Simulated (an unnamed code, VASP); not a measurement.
# NiSe2 (1T NiSe2 monolayer) in two plane-wave programs

Wanted: the spread between two codes on one cell, functional and k mesh. Of the first pair: The structure shown is the end of the unnamed-code relaxation below.

Method: plane waves, with VASP 6.6.1 beside it; PBE, in the unnamed code.

### Step 1. The starting structure

The cell holds 3 atoms: 1 Ni and 2 Se. Its edges and angles: a = 3.536 Å, b = 3.536 Å, c = 15.820 Å, α = 90.0°, β = 90.0°, γ = 120.0°. As first built, before any earlier steps moved the atoms or strained the cell (in the runner's words): own sheet built from covalent radii; start for a relaxation. Vacuum lies along c.

### Step 2. The unnamed code: relaxation, PBE

The unnamed code runs on its default PAW (the set named soft_2) files.

This run makes the geometry at which the two programs are then compared.

Contents of input.yaml:

```yaml
crystal:
  lattice:
    - [3.5446802136, 0.0, 0.0]
    - [-1.7723401068, 3.0697831132, 0.0]
    - [0.0, 0.0, 15.82]
  atoms:
    - { symbol: Ni, position: [0.0, 0.0, 0.5] }
    - { symbol: Se, position: [0.3333333333, 0.6666666667, 0.5781127131] }
    - { symbol: Se, position: [0.6666666667, 0.3333333333, 0.4218872869] }
kpoints:
  mp_grid: { grid: [8, 8, 1] }
scf:
  occupations: { method: fermi_dirac, width: 0.05 }
  max_iter: 100
hamiltonian:
  xc: pbe
relax:
  adjacent_minimum: "off"
  f_tol: 0.01
  max_steps: 60
  cell: { fix: [c, alpha, beta] }
```

Launch:

```
dft run input.yaml --threads 4 --pin off --max-ram 10240MiB --backend cpu --events-out ev --progress --plain --runs-dir out
```

Numbers of over 12 decimals in the logs are rounded to 6 here.

What it wrote:

```text
Engine: dft, aarch64-unknown-linux-gnu
Pseudopotentials: kind: paw
Pseudopotential: Ni, paw, valence charge 18, recommended cutoff 420 eV (normal), Ni.paw
Pseudopotential: Se, paw, valence charge 16, recommended cutoff 420 eV (normal), Se.paw
Functional definition: PBE
  parameter kappa = 0.804
  parameter beta = 0.066725
  exchange = pbe_x(kappa = kappa, mu = beta*pi^2/3)
  correlation = pbe_c(beta = beta)
Crystal: 3 atoms, lattice volume = 172.144 Å³
Basis set: ecut = 420 eV, 3287 PW (Γ), exchange–correlation on 48×48×216 points (8 copies of the dense FFT grid, shifted against one another)
Bands: 30, of which v1, the nominal top of the filled ones, is band 25 counted from 1 (24 counted from 0)
Symmetry: 12 space group operations
Space group: P-3m1 (ITA 164), of the structure as read, at distance tolerance 5.6e-5 Å
k-points: 10 of 64
Non-local potential: Ni, projectors of the file, l = 0: 3, l = 1: 2, l = 2: 3, l = 3: 1
Non-local potential: Se, projectors of the file, l = 0: 2, l = 1: 2, l = 2: 3, l = 3: 1
PAW form: soft (Blöchl's): semilocal exchange-correlation on the pseudo side does not see the compensation charge
PAW one-centre angular grid: Ni, 590 points (default); XC on 64 Gauss nodes
PAW one-centre angular grid: Se, 590 points (default); XC on 64 Gauss nodes
Initial density: superposition of atomic densities (neutral atoms: chi_scale 0, normalization atom), corrected by the library's trained network
Initial wavefunctions: pseudopotential atomic-orbital guess
Functional: x = pbe(κ = 0.804, μ = 0.219515), c = pbe(β = 0.066725)
SCF iter   1: F=—  HF=-16778.623961 eV  |F-HF|=—  |Δ(HF+E_count)|=         —  Δρ=7.18e-3  dr2=7.93e-2  ethr=1.77e-3  ⟨swp⟩=7.8  Hψ=1357  notcnv=0
preconditioner: auto → LDOS  [insulator: Δε(μ)=0.314 eV  Ē_g=8.680 eV  σ=0.050 eV  W_gap=0.89  n_scr=40 (ndim 8)  ℏωp=13.3 eV  f_vac=0.644  D(μ)=0.22/eV (n_scr^D=2)  ε∞_Penn≈3.3  β→1.0]
SCF iter   2: F=—  HF=-16778.640879 eV  |F-HF|=—  |Δ(HF+E_count)|=   1.69e-2  Δρ=1.50e-2  dr2=3.12e-1  ethr=1.59e-4  ⟨swp⟩=2.9  Hψ=547  notcnv=0  defer=1
SCF iter   3: F=—  HF=-16778.618153 eV  |F-HF|=—  |Δ(HF+E_count)|=   2.27e-2  Δρ=2.39e-3  dr2=6.10e-3  ethr=1.59e-4  ⟨swp⟩=3.1  Hψ=454  notcnv=0  defer=1
SCF iter   4: F=—  HF=-16778.617287 eV  |F-HF|=—  |Δ(HF+E_count)|=   8.66e-4  Δρ=1.10e-4  dr2=2.81e-5  ethr=1.22e-5  ⟨swp⟩=2.0  Hψ=493  notcnv=0  defer=1
SCF iter   5: F=—  HF=-16778.617313 eV  |F-HF|=—  |Δ(HF+E_count)|=   2.63e-5  Δρ=4.18e-5  dr2=4.32e-6  ethr=5.62e-8  ⟨swp⟩=3.3  Hψ=664  notcnv=0  defer=1
SCF iter   6: F=—  HF=-16778.617317 eV  |F-HF|=—  |Δ(HF+E_count)|=   3.60e-6  Δρ=3.14e-5  dr2=1.65e-6  ethr=8.65e-9  ⟨swp⟩=2.0  Hψ=389  notcnv=0  defer=1
SCF iter   7: F=—  HF=-16778.617318 eV  |F-HF|=—  |Δ(HF+E_count)|=   1.13e-6  Δρ=8.62e-6  dr2=1.03e-7  ethr=3.29e-9  ⟨swp⟩=1.6  Hψ=315  notcnv=0  defer=1
SCF iter   8: F=-16778.617318 eV  HF=-16778.617318 eV  |F-HF|=2.30e-9  |Δ(HF+E_count)|=   1.19e-7  Δρ=1.14e-6  dr2=2.17e-9  ethr=2.00e-10  ⟨swp⟩=4.9  Hψ=1082  notcnv=0
SCF 1 converged in 8 iterations: F = -16778.617318 eV  dr2 = 2.17e-9
  greatest PAW one-centre occupation: 1.000 electrons in one spin orbital (limit 2), on the Ni atom at site 0 (counted from 0), in its partial waves of l = 1
relax step   1: F+E_penalty+E_count = -16778.61731783 eV  Δ(F+E_penalty+E_count) = +0.000e0 eV  max|allowed force component| = 2.515e-2 eV/Å  Δτ_max = 0.0000 Å  P = -0.038 GPa  Ω = 172.144 Å³  fix = [c, alpha, beta]  reactions: c +0.058 GPa  (8 SCF iters, dr2 threshold 1.00e-7 eV, accepted)
[...]
relax step   2: F+E_penalty+E_count = -16778.61773266 eV  Δ(F+E_penalty+E_count) = -4.148e-4 eV  max|allowed force component| = 1.335e-2 eV/Å  Δτ_max = 0.0080 Å  P = -0.031 GPa  Ω = 171.350 Å³  energy of the carried Pulay correction = +3.452e-5 eV  fix = [c, alpha, beta]  reactions: c -0.031 GPa  (6 SCF iters, dr2 threshold 3.95e-8 eV, accepted)
[...]
relax step   3: F+E_penalty+E_count = -16778.61775198 eV  Δ(F+E_penalty+E_count) = -1.933e-5 eV  max|allowed force component| = 3.132e-3 eV/Å  Δτ_max = 0.0009 Å  P = -0.009 GPa  Ω = 171.324 Å³  energy of the carried Pulay correction = +3.567e-5 eV  fix = [c, alpha, beta]  reactions: c -0.007 GPa  (5 SCF iters, dr2 threshold 1.11e-8 eV, accepted)
[...]
relax step   4: F+E_penalty+E_count = -16778.61771114 eV  Δ(F+E_penalty+E_count) = +4.084e-5 eV  max|allowed force component| = 3.101e-3 eV/Å  Δτ_max = 0.0000 Å  P = -0.009 GPa  Ω = 171.324 Å³  fix = [c, alpha, beta]  reactions: c -0.007 GPa  stress off target by 9.51e-3 GPa on what of the cell is left free  SCF on the basis re-selected at this cell (its energy is not comparable with the rows above)  (6 SCF iters)
basis re-selected at this cell: Δ(F+E_penalty+E_count) = +4.084e-5 eV, ΔP = +0.000 GPa vs the last step (what re-selecting the basis moved, of the pressure what is left beyond the Pulay correction that the steps carried, after the strain that the cell walked since its last selection, with what the two solves' SCF thresholds leave and, on support functions, any second-order correction that the steps lacked; it is no m [...]
SCF converged after 6 iterations
Free energy (F): -16778.617711 eV
Harris-Foulkes:  -16778.617711 eV  (|F-HF|=5.09e-11)
Internal energy: -16778.613399 eV  (E = F + TS)
E sigma→0 (E₀):  -16778.615555 eV
Entropy (-TS):   -0.004312 eV (-1.437 meV/atom)
Fermi energy:    0.354056 eV
--- Per-component energies (eV) ---
  E_band       = -1645.231102
  E_kinetic    = 517.740418
  E_local      = -40528.694100  (includes V_loc(G=0)·N_el)
  E_nonlocal   = -556.281000
  E_hartree    = 19656.715568
  E_xc         = -292.493070
  E_vxc        = -304.740919  (∫ρ·V_xc dr)
  E_paw        = -5451.942678  (= ΣΔE_a)
  E_vpaw       = -86.686364  (= ΣTr[D̂ρ^β])
  E_aug_tail   = -0.000659  (compensation charges beyond the density's cutoff)
  E_ewald      = 9876.342122
  E_smearing   = -0.004312  (= −TS)
  E_closure    = -0.000000  (closes the sum)
  Σ components = -16778.617711   (vs F -16778.617711, Δ=0.00e0)
--- Forces (eV/Å), atoms counted from 1 ---
  atom   1  Ni     0.00000000     0.00000000     0.00000000
  atom   2  Se    -0.00000000    -0.00000000    -0.00310113
  atom   3  Se     0.00000000     0.00000000     0.00310113
  max |Σ_I F_I| component: 2.89e-19 eV/Å
--- Stress (GPa, compression-positive) ---
       -0.009506       0.000000      -0.000000
       -0.000000      -0.009506       0.000000
       -0.000000       0.000000      -0.006930
  P = ⅓ Tr σ = -0.0086 GPa (-0.086 kbar)
--- Relaxed structure (3 steps of the walk, 3 accepted, 1 SCFs on fresh bases) ---
  F+E_penalty+E_count = -16778.61771114 eV   max|allowed force component| = 3.101e-3 eV/Å   (the final SCF, on the basis selected at the relaxed cell)
  cell:  # Å, volume = 171.3238 Å³
    - [3.536229, 0.0, 0]
    - [-1.768114, 3.062464, 0]
    - [0, 0, 15.82]
  atoms:
    - { symbol: Ni, position: [0, 0, 0.500000] }
    - { symbol: Se, position: [0.333333, 0.666667, 0.578559] }
    - { symbol: Se, position: [0.666667, 0.333333, 0.421441] }
```

Wall time 2.8 s (4 threads of Arm Neoverse V2, shared host); peak memory 0.47 GiB.

Reading the cycles: dr2 is the Hartree energy of the density residual (eV), the measure of convergence; HF is the Harris–Foulkes estimate of the energy, which meets the free energy F at convergence.

### Step 3. VASP: single point, PBE, cell relaxed in part, pair 1

The same cell, functional, mesh and smearing now go to VASP, with its own data sets.

Lines of VASP's logs that name or quote its potential files are left out.

Contents of INCAR:

```
SYSTEM = NiSe2
PREC = Accurate
ENCUT = 600
EDIFF = 1E-06
NELM = 120
ISMEAR = -1
SIGMA = 0.05
LREAL = .FALSE.
ALGO = Normal
GGA = PE
NBANDS = 17
LASPH = .TRUE.
LORBIT = 11
LWAVE = .FALSE.
LCHARG = .FALSE.
ISIF = 2
GGA_COMPAT = .FALSE.
EFERMI = MIDGAP
```

Contents of POSCAR:

```
NiSe2
1.0
    3.5362287350      0.0000000000      0.0000000000
   -1.7681143675      3.0624639181      0.0000000000
    0.0000000000      0.0000000000     15.8200000000
Ni Se
1 2
Direct
    0.0000000000      0.0000000000      0.5000000000
    0.3333333333      0.6666666667      0.5785592583
    0.6666666667      0.3333333333      0.4214407417
```

Contents of KPOINTS:

```
Automatic mesh
0
Gamma
8 8 1
0 0 0
```

The projector-augmented-wave data sets are Ni and Se (PBE family, release 64).

Launch:

```
mpirun -np 1 vasp_std
```

What it wrote:

```text
[banner, memory and clock lines left out]
running    1 mpi-ranks, on    1 nodes
 distrk:  each k-point on    1 cores,    1 groups
 distr:  one band on    1 cores,    1 groups

 POSCAR found type information on POSCAR NiSe
 POSCAR found :  2 types and       3 ions
 LDA part: xc-table for (Slater+PW92), standard interpolation
 POSCAR, INCAR and KPOINTS ok, starting setup
 FFT: planning ... GRIDC
 FFT: planning ... GRID_SOFT
 FFT: planning ... GRID
 WAVECAR not read
 entering main loop
       N       E                     dE             d eps       ncg     rms          rms(c)
DAV:   1     0.156111093417E+03    0.15611E+03   -0.89589E+03   340   0.115E+03
DAV:   2     0.205961459316E+01   -0.15405E+03   -0.14806E+03   431   0.236E+02
DAV:   3    -0.148801319972E+02   -0.16940E+02   -0.16448E+02   421   0.813E+01
DAV:   4    -0.153370996677E+02   -0.45697E+00   -0.45580E+00   438   0.154E+01
DAV:   5    -0.153450824140E+02   -0.79827E-02   -0.79822E-02   466   0.180E+00    0.161E+01
DAV:   6    -0.233476196483E+02   -0.80025E+01   -0.52595E+01   370   0.163E+02    0.317E+01
DAV:   7    -0.150709965553E+02    0.82766E+01   -0.10533E+01   421   0.674E+01    0.123E+01
DAV:   8    -0.133245526201E+02    0.17464E+01   -0.86240E+00   464   0.678E+01    0.528E+00
DAV:   9    -0.132075344018E+02    0.11702E+00   -0.19973E+00   442   0.216E+01    0.106E+00
DAV:  10    -0.132072432342E+02    0.29117E-03   -0.85715E-02   404   0.217E+00    0.831E-01
DAV:  11    -0.132007188597E+02    0.65244E-02   -0.10268E-02   445   0.151E+00    0.368E-01
DAV:  12    -0.132000137043E+02    0.70516E-03   -0.13928E-03   463   0.240E-01    0.234E-01
DAV:  13    -0.131994597391E+02    0.55397E-03   -0.25315E-03   435   0.945E-01    0.101E-01
DAV:  14    -0.131994440568E+02    0.15682E-04   -0.29692E-04   396   0.154E-01    0.781E-02
DAV:  15    -0.131994492259E+02   -0.51692E-05   -0.68652E-05   432   0.115E-01    0.420E-02
DAV:  16    -0.131994834449E+02   -0.34219E-04   -0.40234E-05   468   0.104E-01    0.131E-02
DAV:  17    -0.131995544562E+02   -0.71011E-04   -0.11989E-05   404   0.186E-02    0.789E-03
DAV:  18    -0.131995776936E+02   -0.23237E-04   -0.28673E-06   398   0.351E-02    0.889E-03
DAV:  19    -0.131996144897E+02   -0.36796E-04   -0.28353E-06   323   0.322E-02    0.229E-03
DAV:  20    -0.131996226728E+02   -0.81831E-05   -0.38735E-07   317   0.582E-03    0.136E-03
DAV:  21    -0.131996260908E+02   -0.34180E-05   -0.14496E-07   316   0.280E-03    0.555E-04
DAV:  22    -0.131996266234E+02   -0.53262E-06   -0.18589E-08   327   0.127E-03
   1 F= -.13199627E+02 E0= -.13197037E+02  d E =-.517969E-02
```

Parts of OUTCAR (step 3):

```text
ion  position               nearest neighbor table
   1  0.000  0.000  0.500-   2 2.39   3 2.39   2 2.39   3 2.39   3 2.39   2 2.39
   2  0.333  0.667  0.579-   1 2.39   1 2.39   1 2.39
   3  0.667  0.333  0.421-   1 2.39   1 2.39   1 2.39

  LATTYP: Found a hexagonal cell.
 ALAT       =     3.5362287350
 C/A-ratio  =     4.4736925085

 Subroutine GETGRP returns: Found 12 space group operations
 (whereof 12 operations were pure point group operations)

The static configuration has the point symmetry D_3d.

 Found     10 irreducible k-points:

   k-points           NKPTS =     10   k-points in BZ     NKDIM =     10   number of bands    NBANDS=     17

   dimension x,y,z NGX =    28 NGY =   28 NGZ =  126
   dimension x,y,z NGXF=    56 NGYF=   56 NGZF=  252

   ENCUT  =  600.0 eV  44.10 Ry    6.64 a.u.   7.06  7.06 31.60*2*pi/ulx,y,z

   NELECT =      22.0000    total number of electrons

 k-points in reciprocal lattice and weights: Automatic mesh
   0.00000000  0.00000000  0.00000000       0.016
   0.12500000 -0.00000000  0.00000000       0.094
   0.25000000 -0.00000000  0.00000000       0.094
   0.37500000 -0.00000000  0.00000000       0.094
   0.50000000 -0.00000000  0.00000000       0.047
   0.12500000  0.12500000  0.00000000       0.094
   0.25000000  0.12500000  0.00000000       0.188
   0.37500000  0.12500000  0.00000000       0.188
   0.25000000  0.25000000  0.00000000       0.094
   0.37500000  0.25000000  0.00000000       0.094

 average (electrostatic) potential at core
       1 -93.7564       2 -60.3205       3 -60.3205

 E-fermi :  -1.5498

 k-point     1 :       0.0000    0.0000    0.0000
  band No.  band energies     occupation
    ...
      7      -4.0866      2.00000
      8      -3.2494      2.00000
      9      -2.5096      2.00000
     10      -1.6063      1.51168
     11      -1.6063      1.51168
     12      -0.0792      0.00000
     13      -0.0792      0.00000
     14       2.6153      0.00000
     15       3.1654      0.00000
     16       3.8575      0.00000
    ...

 k-point     2 :       0.1250   -0.0000    0.0000
  band No.  band energies     occupation
    ...
      7      -4.1722      2.00000
      8      -3.4454      2.00000
      9      -2.3727      2.00000
     10      -2.1845      1.99999
     11      -1.8722      1.99683
     12      -0.8431      0.00000
     13      -0.1458      0.00000
     14       2.9391      0.00000
     15       3.3933      0.00000
     16       4.3929      0.00000
    ...

 k-point     3 :       0.2500   -0.0000    0.0000
  band No.  band energies     occupation
    ...
      7      -4.3209      2.00000
      8      -3.7601      2.00000
      9      -3.0262      2.00000
     10      -2.5296      2.00000
     11      -2.3094      2.00000
     12      -1.3868      0.07387
     13      -0.2203      0.00000
     14       3.4849      0.00000
     15       3.8907      0.00000
     16       4.0802      0.00000
    ...

  Total        0.0241620      0.0241620      0.0179840      0.0000000      0.0000000     -0.0000000
  in kB        0.2259574      0.2259574      0.1681815      0.0000000      0.0000000     -0.0000000
  external PRESSURE =       0.2066987 kB  Pullay stress =       0.0000000 kB

  energy-cutoff  :      600.00
  volume of cell :      171.32
      direct lattice vectors                 reciprocal lattice vectors
     3.536228735  0.000000000  0.000000000     0.282787137  0.163267230  0.000000000
    -1.768114367  3.062463918  0.000000000     0.000000000  0.326534459  0.000000000
     0.000000000  0.000000000 15.820000000     0.000000000  0.000000000  0.063211125

 POSITION                                       TOTAL-FORCE (eV/Angst)
 -----------------------------------------------------------------------------------
      0.00000      0.00000      7.91000         0.000000      0.000000      0.000000
     -0.00000      2.04164      9.15281        -0.000000     -0.000000      0.008892
      1.76811      1.02082      6.66719         0.000000      0.000000     -0.008892
 -----------------------------------------------------------------------------------
    total drift:                               -0.000000     -0.000000      0.000000

  FREE ENERGIE OF THE ION-ELECTRON SYSTEM (eV)
  ---------------------------------------------------
  free  energy   TOTEN  =       -13.1996266234 eV

  energy  without entropy=      -13.1944469366  energy(sigma->0) =      -13.19703678

 total charge
# of ion       s       p       d       tot
------------------------------------------
    1        0.457   0.586   8.306   9.350
    2        1.484   2.239   0.048   3.771
    3        1.484   2.239   0.048   3.771
--------------------------------------------------
tot          3.426   5.064   8.402  16.892

[... 3 further parts left out ...]
```

This run has no spin polarisation, so a moment on Ni, if there is one, isn't seen.

### Step 4. Differences

Known differences besides the potentials themselves: the data sets hold 50 valence electrons in the unnamed code (on its default PAW (the set named soft_2) files) and 22 in VASP; the cutoff is 420 eV in the unnamed code and 600 eV in VASP; the unnamed code's pressure holds a Pulay correction, VASP's none. Total energies have different zeros and are not compared.

The two programs side by side:

| quantity | unnamed code | VASP | difference |
| --- | --- | --- | --- |
| pressure (GPa) | -0.01 | 0.02 | -0.03 |
| gap on the k mesh (eV) | 0.241 | 0.210 | +0.031 |

The largest component of a force difference here is 12 meV/Å. A gap on the mesh is an upper bound, since the band edges may lie between its points. Where the cell holds vacuum, a pressure given here is an average over it and none of the material.

### Step 5. The unnamed code: relaxation, PBE

The two programs are compared at the cell with which this relaxation starts, whose forces are those of its first step.

The structure compared here is the start of the unnamed-code relaxation; VASP solves that cell, so the two are compared at the walk's first step.

Contents of input.yaml:

```yaml
crystal:
  lattice:
    - [3.34768, 0.0, 0.0]
    - [-1.67384, 2.899176, 0.0]
    - [0.0, 0.0, 15.82]
  atoms:
    - { symbol: Ni, position: [0.0, 0.0, 0.5] }
    - { symbol: Se, position: [0.33333333, 0.66666667, 0.58899497] }
    - { symbol: Se, position: [0.66666667, 0.33333333, 0.41100503] }
kpoints:
  mp_grid: { grid: [6, 6, 1] }
scf:
  occupations: { method: fermi_dirac, width: 0.05 }
  max_iter: 100
hamiltonian:
  xc: pbe
relax:
  adjacent_minimum: "off"
  f_tol: 0.05
  max_steps: 40
  cell: { fix: [c, alpha, beta] }
```

Launch:

```
dft run input.yaml --threads 4 --pin off --max-ram 10240MiB --backend cpu --events-out ev --progress --plain --runs-dir out
```

What it wrote:

```text
[...]
Crystal: 3 atoms, lattice volume = 153.541 Å³
Basis set: ecut = 420 eV, 3029 PW (Γ), exchange–correlation on 48×48×216 points (8 copies of the dense FFT grid, shifted against one another)
Bands: 30, of which v1, the nominal top of the filled ones, is band 25 counted from 1 (24 counted from 0)
Symmetry: 12 space group operations
[...]
k-points: 7 of 36
[...]
-0.000000      -0.000000       0.020448
  P = ⅓ Tr σ = 0.0054 GPa (0.054 kbar)
--- Relaxed structure (5 steps of the walk, 4 accepted, 2 SCFs on fresh bases) ---
[...]
cell:  # Å, volume = 172.1437 Å³
    - [3.544680, 0.0, 0]
    - [-1.772340, 3.069783, 0]
    - [0, 0, 15.82]
  atoms:
    - { symbol: Ni, position: [0, 0, 0.500000] }
    - { symbol: Se, position: [0.333333, 0.666667, 0.578113] }
    - { symbol: Se, position: [0.666667, 0.333333, 0.421887] }
[key lines of the parts left out:]
SCF converged after 8 iterations
Free energy (F): -16778.591658 eV
Fermi energy:    0.386775 eV
```

Wall time 4.7 s (4 threads of Arm Neoverse V2, shared host); peak memory 0.46 GiB.

(Continued in part 2 of 2.)

[Lines on the potential files, build, host, timing and source positions are cut from VASP's logs without a mark.]

[Logs are printed without paths, hosts, clocks, repeated set-up lines and the standing remarks that a program may print on its own settings, such as how far it seeks lower states.]

[Hosts, paths, dates, database ids (printed as entryN), source tags and the programs' standing remarks are cut or masked in the printed files.]

[VASP runs that did not converge can be left out without a line of their own.]
